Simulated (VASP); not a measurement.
# Cu2B (Fd-3m) in VASP: further runs

One crystal, Cu2B, is run at these levels: LAK, PBE; tasks: band structure.

All numbers are computed with VASP 6.6.1; they aren't measurements. Logs are shortened: lines on timing, memory, paths and dates and some standing lists are left out, and cuts for length are marked.

## (1) The crystal as given

Symmetry: Fd-3m, No. 227, cubic system. The conventional cell has a = 6.567 Å, b = 6.567 Å, c = 6.567 Å, α = 90.00°, β = 90.00°, γ = 90.00°. Cu (site symmetry -3m) has 6 Cu at 2.32 Å as nearest neighbours. Around B (site symmetry -43m) lie 12 Cu at 2.72 Å and 4 B at 2.84 Å.

The cell was built by a generator and needn't be a form met in nature.

## (2) Band structure, LAK (cell strained at random at fixed volume)

INCAR

```
PREC     = Accurate       # precision mode
ENCUT    = 900            # plane-wave cutoff, eV
EDIFF    = 1E-7           # SCF threshold, eV
ISMEAR   = 1              # smearing method
SIGMA    = 0.1            # smearing width, eV
LREAL    = False          # projectors in reciprocal space
LASPH    = True           # aspherical terms in the spheres
NELM     = 80             # most SCF steps
ALGO     = Normal         # electronic algorithm
ISIF     = 2              # what is computed and relaxed
LWAVE    = False          # write WAVECAR
LCHARG   = False          # write CHGCAR
LMAXMIX  = 4              # l up to which the mixer works
METAGGA  = LAK            # meta-GGA
LMIXTAU  = True
```

KPOINTS

```
regular mesh
0
Gamma
  5 5 5
```

POSCAR

```
Cu2B
1.0
   -0.0497820000      3.2908390000      3.1956830000
    3.2973230000     -0.0830710000      3.2289710000
    3.2487410000      3.2755460000     -0.0344880000
Cu B
4 2
Direct
    0.1250000000      0.1250000000      0.1250000000
    0.6250000000      0.1250000000      0.1250000000
    0.1250000000      0.1250000000      0.6250000000
    0.1250000000      0.6250000000      0.1250000000
    0.5000000000      0.5000000000      0.5000000000
    0.7500000000      0.7500000000      0.7500000000
```

KPOINTS_OPT

```
path XGY,LGZ,NGM,RG
15
line-mode
reciprocal
 0.5000000000  0.0000000000  0.0000000000  X
 0.0000000000  0.0000000000  0.0000000000  G

 0.0000000000  0.0000000000  0.0000000000  G
 0.0000000000  0.5000000000  0.0000000000  Y

 0.5000000000  0.5000000000  0.0000000000  L
 0.0000000000  0.0000000000  0.0000000000  G

 0.0000000000  0.0000000000  0.0000000000  G
 0.0000000000  0.0000000000  0.5000000000  Z

 0.5000000000  0.0000000000  0.5000000000  N
 0.0000000000  0.0000000000  0.0000000000  G

 0.0000000000  0.0000000000  0.0000000000  G
 0.0000000000  0.5000000000  0.5000000000  M

 0.5000000000  0.5000000000  0.5000000000  R
 0.0000000000  0.0000000000  0.0000000000  G
```

Potentials or basis: VASP PAW PBE potentials, release 64 (Cu, B_h).

Command:

```sh
$ cat potpaw_PBE.64/Cu/POTCAR potpaw_PBE.64/B_h/POTCAR > POTCAR
$ mpirun -np 1 vasp_std > vasp.out
```

OUTCAR:

```text
PREC = Accurate
   ENCUT = 900
   EDIFF = 1E-7
   ISMEAR = 1
   LREAL = False
   LASPH = True
   NELM = 80
   ISIF = 2
   METAGGA = LAK

 ion  position               nearest neighbor table
   1  0.125  0.125  0.125-   2 2.29   2 2.29   3 2.31   3 2.31   4 2.31   4 2.31
   2  0.625  0.125  0.125-   1 2.29   1 2.29   3 2.31   3 2.31   4 2.38   4 2.38
   3  0.125  0.125  0.625-   1 2.31   1 2.31   2 2.31   2 2.31   4 2.34   4 2.34
   4  0.125  0.625  0.125-   1 2.31   1 2.31   3 2.34   3 2.34   2 2.38   2 2.38
   5  0.500  0.500  0.500-
   6  0.750  0.750  0.750-

  LATTYP: Found a triclinic cell.
 ALAT       =     7.9644996581
 B/A-ratio  =     0.5796675656
 C/A-ratio  =     0.8350215517
 COS(alpha) =     0.0067489117
 COS(beta)  =     0.4130372594
 COS(gamma) =     0.8662348487

  Lattice vectors:

 A1 = (   3.3483050000,  -3.3061320000,  -6.4258540000)
 A2 = (   3.2985230000,  -0.0152930000,  -3.2301710000)
 A3 = (   0.0983640000,  -6.6494560000,   0.0677760000)

Analysis of symmetry for initial positions (statically):
=====================================================================
 Subroutine PRICEL returns:
 Original cell was already a primitive cell.

 Routine SETGRP: Setting up the symmetry group for a
 triclinic supercell.

 Subroutine GETGRP returns: Found  2 space group operations
 (whereof  1 operations were pure point group operations)
 out of a pool of  2 trial point group operations.

The static configuration has the point symmetry C_1 .
 The point group associated with its full space group is S_2 .

Analysis of symmetry for dynamics (positions and initial velocities):
=====================================================================
 Subroutine PRICEL returns:
 Original cell was already a primitive cell.

 Routine SETGRP: Setting up the symmetry group for a
 triclinic supercell.

 Subroutine GETGRP returns: Found  2 space group operations
 (whereof  1 operations were pure point group operations)
 out of a pool of  2 trial point group operations.

The dynamic configuration has the point symmetry C_1 .
 The point group associated with its full space group is S_2 .

 Subroutine INISYM returns: Found  2 space group operations
 (whereof  1 operations are pure point group operations),
 and found     1 'primitive' translations

----------------------------------------------------------------------------------------

                                     Primitive cell

  volume of cell :      70.7993

  direct lattice vectors                    reciprocal lattice vectors
    -0.049782000  3.290839000  3.195683000    -0.149348563  0.149772726  0.156363195
     3.297323000 -0.083071000  3.228971000     0.149451996 -0.146614800  0.153308610
     3.248741000  3.275546000 -0.034488000     0.153836094  0.151102331 -0.153205175

  length of vectors
     4.587427319  4.615787417  4.613535424     0.263032909  0.259490518  0.264517077

  position of ions in fractional coordinates (direct lattice)
     0.125000000  0.125000000  0.125000000
     0.625000000  0.125000000  0.125000000
     0.125000000  0.125000000  0.625000000
     0.125000000  0.625000000  0.125000000
     0.500000000  0.500000000  0.500000000
     0.750000000  0.750000000  0.750000000

  ion indices of the primitive-cell ions
   primitive index   ion index
                 1           1
                 2           2
                 3           3
                 4           4
                 5           5
                 6           6

----------------------------------------------------------------------------------------

 KPOINTS: regular mesh

Automatic generation of k-mesh.
 Grid dimensions read from file:
 generate k-points for:    5    5    5

 Generating k-lattice:

  Cartesian coordinates                     Fractional coordinates (reciprocal lattice)
    -0.029869713  0.029954545  0.031272639     0.200000000  0.000000000 -0.000000000
     0.029890399 -0.029322960  0.030661722    -0.000000000  0.200000000 -0.000000000
     0.030767219  0.030220466 -0.030641035     0.000000000 -0.000000000  0.200000000

  Length of vectors
     0.052606582  0.051898104  0.052903415

  Shift w.r.t. Gamma in fractional coordinates (k-lattice)
     0.000000000  0.000000000  0.000000000

 Subroutine IBZKPT returns following result:
 ===========================================

 Found     63 irreducible k-points:

 Following reciprocal coordinates:
            Coordinates               Weight
  0.000000  0.000000  0.000000      1.000000
  0.200000 -0.000000 -0.000000      2.000000
  0.400000 -0.000000 -0.000000      2.000000
 -0.000000  0.200000  0.000000      2.000000
  0.200000  0.200000  0.000000      2.000000
  0.400000  0.200000 -0.000000      2.000000
[... 16 lines left out ...]
 -0.200000  0.200000  0.200000      2.000000
 -0.000000  0.400000  0.200000      2.000000
 [... further k-points ...]
   k-points           NKPTS =     63   k-points in BZ     NKDIM =     63   number of bands    NBANDS=     30
   number of dos      NEDOS =    301   number of ions     NIONS =      6
   total plane-waves  NPLWV = 110592
   dimension x,y,z NGX =    48 NGY =   48 NGZ =   48
   dimension x,y,z NGXF=    96 NGYF=   96 NGZF=   96
   ions per type =               4   2
   NGX,Y,Z   is equivalent  to a cutoff of  17.39, 17.29, 17.30 a.u.
   NGXF,Y,Z  is equivalent  to a cutoff of  34.79, 34.58, 34.59 a.u.
 SYSTEM =  unknown system
   PREC   = accura    normal or accurate (medium, high low for compatibility)
   ISTART =      0    job   : 0-new  1-cont  2-samecut
   ICHARG =      2    charge: 1-file 2-atom 10-const
   ISPIN  =      1    spin polarized calculation?
   LNONCOLLINEAR =      F non collinear calculations
   LSORBIT =      F    spin-orbit coupling
   LASPH  =      T    aspherical Exc in radial PAW
   ENCUT  =  900.0 eV  66.15 Ry    8.13 a.u.  11.22 11.29 11.29*2*pi/ulx,y,z
   NELM   =     80;   NELMIN=  2; NELMDL= -5     # of ELM steps
   EDIFF  = 0.1E-06   stopping-criterion for ELM
   LREAL  =      F    real-space projection
   EDIFFG = 0.1E-05   stopping-criterion for IOM
   NSW    =      0    number of steps for IOM
   IBRION =     -1    ionic relax: 0-MD 1-quasi-New 2-CG
   NFREE  =      0    steps in history (QN), initial steepest desc. (CG)
   ISIF   =      2    stress and relaxation
   ISYM   =      2    0-nonsym 1-usesym 2-fastsym
   POTIM  = 0.5000    time-step for ionic-motion
   TEBEG  =    0.0;   TEEND  =   0.0 temperature during run
   PSTRESS=    0.0 pullay stress
   NELECT =      50.0000    total number of electrons
   NUPDOWN=      -1.0000    fix difference up-down
   EMIN   =  10.00;   EMAX   =-10.00  energy-range for DOS
   EFERMI =   0.00;   METHOD = LEGACY
   ISMEAR =     1;   SIGMA  =   0.10  broadening in eV -4-tet -1-fermi 0-gaus
   EFERMI_NEDOS =   21; number of points for ismear=-14 and -15
   IALGO  =     38    algorithm
   IMIX   =      4    mixing-type and parameters
     AMIX     =   0.40;   BMIX     =  1.00
     AMIX_MAG =   1.60;   BMIX_MAG =  1.00
  volume/ion in A,a.u.               =      11.80        79.63
  Fermi-wavevector in a.u.,A,eV,Ry     =   1.457880  2.754994 28.918015  2.125414
  Thomas-Fermi vector in A             =   2.574630
   LORBIT       =      0    0 simple, 1 ext, 2 COOP (PROOUT), +10 PAW based schemes
   METAGGA = LAK    functional components
   LHFCALC =     F    Hartree Fock is set to
   AEXX    =    0.0000 exact exchange contribution
   IVDW    =     0    specifies the selected vdW correction
   LEPSILON=     F    determine dielectric tensor
   LRPA    =     F    only Hartree local field effects (RPA)
 non-spin polarized calculation
 Methfessel and Paxton  Order N= 1 SIGMA  =   0.10
  energy-cutoff  :      900.00
  volume of cell :       70.80
 maximum number of plane-waves:      4359
 NGX is ok and might be reduce to    48
   NGX = 23   NGY = 23   NGZ = 23

 number of electron      50.0000003 magnetization

 Free energy of the ion-electron system (eV)
  ---------------------------------------------------
  ext. energy  EPLUGINS =         0.00000000
  ---------------------------------------------------
  free energy    TOTEN  =        39.29477713 eV

  energy without entropy =       39.29535533  energy(sigma->0) =       39.29496986

 E-fermi :   6.8300     XC(G=0): -12.8431

 val. band max:        6.8194493336   @ k =  -0.2000   0.2000   0.0000
 cond. band min:       6.8641438431   @ k =   0.4000  -0.0000  -0.0000
 fundamental gap:      0.0446945095
 Fermi energy:         6.8300387458

 k-point     1 :       0.0000    0.0000    0.0000
  band No.  band energies     occupation
      1      -4.3755      2.00000
      2       0.2159      2.00000
      3       1.7184      2.00000
      4       1.7849      2.00000
      5       1.8223      2.00000
      6       2.1693      2.00000
[... 22 lines left out ...]
     29       8.0522     -0.00000
     30       8.2467     -0.00000

 k-point     2 :       0.2000   -0.0000   -0.0000
  band No.  band energies     occupation
      1      -3.9714      2.00000
      2       0.2971      2.00000
      3       1.1303      2.00000
      4       1.8653      2.00000
      5       1.9182      2.00000
      6       1.9454      2.00000
[... 22 lines left out ...]
     29       8.4614     -0.00000
     30      10.1710      0.00000

 k-point     3 :       0.4000   -0.0000   -0.0000
  band No.  band energies     occupation
      1      -2.8391      2.00000
      2      -0.8670      2.00000
      3       0.7431      2.00000
      4       1.9135      2.00000
      5       2.2021      2.00000
      6       2.2569      2.00000
[... 682 lines left out ...]
     29      10.3695      0.00000
     30      11.4195      0.00000

 k-point    24 :      -0.0000    0.4000    0.2000
  band No.  band energies     occupation
      1      -2.9760      2.00000
      2      -0.1759      2.00000
      3       0.6087      2.00000
      4       1.6897      2.00000
      5       2.1992      2.00000
      6       2.2603      2.00000
[... 22 lines left out ...]
     29      10.3790      0.00000
     30      11.3434      0.00000

 [... further k-points ...]

------------------------ aborting loop because EDIFF is reached ----------------------------------------

  FORCE on cell =-STRESS in cart. coord.  units (eV):
  Direction    XX          YY          ZZ          XY          YZ          ZX
  --------------------------------------------------------------------------------------
  -------------------------------------------------------------------------------------
  Total        0.4536829      0.3421451      0.5486093      0.6884553      0.4175316     -0.0818565
  in kB       10.2667705      7.7426890     12.4149405     15.5796317      9.4486717     -1.8523992
  external PRESSURE =      10.1414667 kB  Pullay stress =       0.0000000 kB

 VOLUME and BASIS-vectors are now :
 -----------------------------------------------------------------------------
  energy-cutoff  :      900.00
  volume of cell :       70.80
      direct lattice vectors                 reciprocal lattice vectors
    -0.049782000  3.290839000  3.195683000    -0.149348563  0.149772726  0.156363195
     3.297323000 -0.083071000  3.228971000     0.149451996 -0.146614800  0.153308610
     3.248741000  3.275546000 -0.034488000     0.153836094  0.151102331 -0.153205175

 POSITION                                       TOTAL-FORCE (eV/Angst)
 -----------------------------------------------------------------------------------
      0.81204      0.81041      0.79877         0.000000      0.000000     -0.000000
      0.78714      2.45583      2.39661         0.000000      0.000000      0.000000
      2.43641      2.44819      0.78153         0.000000      0.000000     -0.000000
      2.46070      0.76888      2.41326         0.000000      0.000000      0.000000
      3.24814      3.24166      3.19508        -0.002135     -0.002365      0.005514
      4.87221      4.86249      4.79262         0.002135      0.002365     -0.005514
 -----------------------------------------------------------------------------------
    total drift:                                0.000000      0.000000      0.000000

  FREE ENERGIE OF THE ION-ELECTRON SYSTEM (eV)
  ---------------------------------------------------
  free  energy   TOTEN  =        39.2947771311 eV

  energy  without entropy=       39.2953553300  energy(sigma->0) =       39.29496986
```

Run time: 24 min. Hardware: 1 thread of Intel Xeon 6975P-C (Granite Rapids), shared host; peak memory 0.6 GiB.

Results:

| Quantity | Value |
| --- | --- |
| Free energy | 39.2948 eV |
| Pressure | 1.0 GPa |
| Largest force | 0.006 eV/Å |
| Band gap along the path | none (metal or under the smearing width) |

Forces in eV/Å, atoms in the order of the input:
```
Cu   0.000  0.000  0.000
Cu   0.000  0.000  0.000
Cu   0.000  0.000  0.000
Cu   0.000  0.000  0.000
B   -0.002 -0.002  0.006
B    0.002  0.002 -0.006
```

Stress tensor (GPa, compression positive):
```
 1.03  1.56 -0.19
 1.56  0.77  0.94
-0.19  0.94  1.24
```

Levels at the corners of the path, in eV from the Fermi level:
| point | band 22 | band 23 | band 24 | band 25 | band 26 | band 27 | band 28 | band 29 |
| --- | --- | --- | --- | --- | --- | --- | --- | --- |
| X | -1.38 | -1.26 | -0.95 | -0.85 | -0.06 | 1.67 | 1.77 | 3.28 |
| Γ | -1.33 | -1.04 | -0.96 | -0.73 | 0.98 | 1.06 | 1.11 | 1.22 |
| Γ | -1.33 | -1.04 | -0.96 | -0.73 | 0.98 | 1.06 | 1.11 | 1.22 |
| Y | -1.33 | -1.23 | -0.89 | -0.80 | 0.04 | 1.72 | 1.77 | 3.23 |
| L | -2.26 | -1.89 | -1.65 | -1.07 | -0.94 | 3.97 | 4.01 | 4.21 |
| Γ | -1.33 | -1.04 | -0.96 | -0.73 | 0.98 | 1.06 | 1.11 | 1.22 |
| Γ | -1.33 | -1.04 | -0.96 | -0.73 | 0.98 | 1.06 | 1.11 | 1.22 |
| Z | -1.40 | -1.27 | -0.97 | -0.96 | -0.04 | 1.62 | 1.81 | 3.36 |
| N | -2.26 | -1.68 | -1.67 | -0.93 | -0.92 | 3.90 | 4.06 | 4.22 |
| Γ | -1.33 | -1.04 | -0.96 | -0.73 | 0.98 | 1.06 | 1.11 | 1.22 |
| Γ | -1.33 | -1.04 | -0.96 | -0.73 | 0.98 | 1.06 | 1.11 | 1.22 |
| M | -2.23 | -1.79 | -1.61 | -1.00 | -0.90 | 3.94 | 3.98 | 4.27 |
| R | -1.46 | -1.31 | -1.03 | -0.96 | -0.19 | 1.60 | 1.74 | 3.46 |
| Γ | -1.33 | -1.04 | -0.96 | -0.73 | 0.98 | 1.06 | 1.11 | 1.22 |

Caveat: the PAW data sets were made with another functional, which shifts forces and pressure a little.

(Part 1 of 2 ends here.)
